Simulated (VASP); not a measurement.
Computed with PBE GGA, VASP's PBE PAW potentials (set 64) (plane waves; VASP).

VASP input:

**INCAR**
```
# general
SYSTEM  = NaI(100) slab
PREC    = Normal
ENCUT   = 400   # plane-wave cut-off (eV)
LREAL   = .False.
LASPH   = .True.

# electronic loop
EDIFF   = 1E-6   # SCF stop (eV)
NELM    = 100   # most electronic steps
NELMIN  = 4
ALGO    = Normal   # blocked Davidson
LMAXMIX = 4   # l cut-off of mixed one-centre charges

# smearing
ISMEAR  = 0
SIGMA   = 0.05   # width (eV)

# functional
GGA     = PE

# output
LWAVE   = .False.
LCHARG  = .False.
LORBIT  = 11   # lm-projected
LVHAR   = .True.

# other
LDIPOL  = .True.
IDIPOL  = 3
DIPOL   = 0.5 0.5 0.5
```

### POSCAR
```
NaI(100) slab
1
    4.6131967683     0.0000000000     0.0000000000
    0.0000000000     4.6131967683     0.0000000000
    0.0000000000     0.0000000000    28.1733886343
Na I
4 4
Direct
  0.0000000000   0.5000000000   0.3308000651
  0.5000000000   1.0000000000   0.4391210715
  0.0000000000   0.5000000000   0.5608789285
  0.5000000000   1.0000000000   0.6691999349
  0.0000000000   0.5000000000   0.4436609597
  0.5000000000   1.0000000000   0.3228982446
  0.0000000000   0.5000000000   0.6771017554
  0.5000000000   0.0000000000   0.5563390403
```

KPOINTS:
```
Automatic mesh
0
Gamma
5 5 1
0 0 0
```

POTCAR, in this order: Na_pv I (PBE.64 set). Program: vasp_std. Read from the step before: WAVECAR.

The resulting files:

File OSZICAR:
```
       N       E                     dE             d eps       ncg     rms          rms(c)
DAV:   1    -0.213159139442E+02   -0.21316E+02   -0.84482E-05   439   0.583E-02    0.142E-02
DAV:   2    -0.213159105838E+02    0.33604E-05   -0.16143E-05   410   0.228E-02    0.584E-03
DAV:   3    -0.213159094196E+02    0.11642E-05   -0.20195E-06   354   0.732E-03    0.562E-03
DAV:   4    -0.213159087541E+02    0.66557E-06   -0.20100E-06   346   0.631E-03
   1 F= -.21315909E+02 E0= -.21315909E+02  d E =-.173404E-16
```

### OUTCAR
```
------------------------ aborting loop because EDIFF is reached ----------------------------------------
  FORCE on cell =-STRESS in cart. coord.  units (eV):
  Direction    XX          YY          ZZ          XY          YZ          ZX
  --------------------------------------------------------------------------------------
  Total       -1.0069577     -1.0069577     -0.3016657      0.0000000      0.0000000     -0.0000000
  in kB       -2.6907837     -2.6907837     -0.8061086      0.0000000      0.0000000     -0.0000000
  external PRESSURE =      -2.0625587 kB  Pullay stress =       0.0000000 kB
  volume of cell :      599.57
      direct lattice vectors                 reciprocal lattice vectors
     4.613196768  0.000000000  0.000000000     0.216769423  0.000000000  0.000000000
     0.000000000  4.613196768  0.000000000     0.000000000  0.216769423  0.000000000
     0.000000000  0.000000000 28.173388634     0.000000000  0.000000000  0.035494488
 POSITION                                       TOTAL-FORCE (eV/Angst)
 -----------------------------------------------------------------------------------
      0.00000      2.30660      9.31976        -0.000000      0.000000      0.016859
      2.30660      0.00000     12.37153         0.000000      0.000000     -0.004069
      0.00000      2.30660     15.80186        -0.000000     -0.000000      0.004069
      2.30660      0.00000     18.85363         0.000000      0.000000     -0.016859
      0.00000      2.30660     12.49943        -0.000000     -0.000000     -0.023278
      2.30660      0.00000      9.09714         0.000000     -0.000000      0.010115
      0.00000      2.30660     19.07625        -0.000000      0.000000     -0.010115
      2.30660      0.00000     15.67396        -0.000000      0.000000      0.023278
 -----------------------------------------------------------------------------------
    total drift:                                0.000000      0.000000      0.000000
  FREE ENERGIE OF THE ION-ELECTRON SYSTEM (eV)
  ---------------------------------------------------
  free  energy   TOTEN  =       -21.3159087541 eV

  energy  without entropy=      -21.3159087541  energy(sigma->0) =      -21.31590875

 total charge

# of ion       s       p       d       tot
------------------------------------------
    1        0.039   5.968   0.000   6.007
    2        0.040   5.970   0.000   6.010
    3        0.040   5.970   0.000   6.010
    4        0.039   5.968   0.000   6.007
    5        1.494   2.851   0.002   4.347
    6        1.493   2.840   0.002   4.335
    7        1.493   2.840   0.002   4.335
    8        1.494   2.851   0.002   4.347
--------------------------------------------------
tot          6.134  35.256   0.008  41.398
```
(Selected blocks of OUTCAR.)

**OUTCAR**
```
 val. band max:       -2.9470907367   @ k =   0.0000   0.0000   0.0000

 cond. band min:       0.7407037282   @ k =   0.0000   0.0000   0.0000


 Fermi energy:        -2.6616748668

 k-point     1 :       0.0000    0.0000    0.0000
  band No.  band energies     occupation
      1     -25.5564      2.00000
      2     -25.5562      2.00000
      3     -25.5301      2.00000
      4     -25.5301      2.00000
      5     -25.5300      2.00000
      6     -25.5300      2.00000
      7     -25.3520      2.00000
      8     -25.3520      2.00000
      9     -25.3513      2.00000
     10     -25.3513      2.00000
     11     -25.3492      2.00000
     12     -25.3477      2.00000
     13     -13.8059      2.00000
     14     -13.6340      2.00000
     15     -13.4843      2.00000
     16     -13.4566      2.00000
     17      -4.5683      2.00000
     18      -4.0906      2.00000
     19      -3.5258      2.00000
     20      -3.5258      2.00000
     21      -3.5046      2.00000
     22      -3.2757      2.00000
     23      -3.2757      2.00000
     24      -3.0846      2.00000
     25      -3.0846      2.00000
     26      -3.0755      2.00000
     27      -2.9471      2.00000
     28      -2.9471      2.00000
     29       0.7407      0.00000
     30       1.1713      0.00000
     31       1.8399      0.00000
     32       1.9050      0.00000
     33       2.7791      0.00000

 k-point     2 :       0.2000    0.0000    0.0000
  band No.  band energies     occupation
      1     -25.5563      2.00000
      2     -25.5562      2.00000
      3     -25.5309      2.00000
      4     -25.5309      2.00000
      5     -25.5299      2.00000
      6     -25.5299      2.00000
      7     -25.3527      2.00000
      8     -25.3524      2.00000
      9     -25.3517      2.00000
     10     -25.3513      2.00000
     11     -25.3489      2.00000
     12     -25.3478      2.00000
     13     -13.7473      2.00000
     14     -13.5993      2.00000
     15     -13.4529      2.00000
...
```

Unless said otherwise, spin-orbit coupling is left out, though it shifts the bands of the heavy elements here.

The cell is a thin slab with vacuum, built from NaI (rock salt): (100) face.
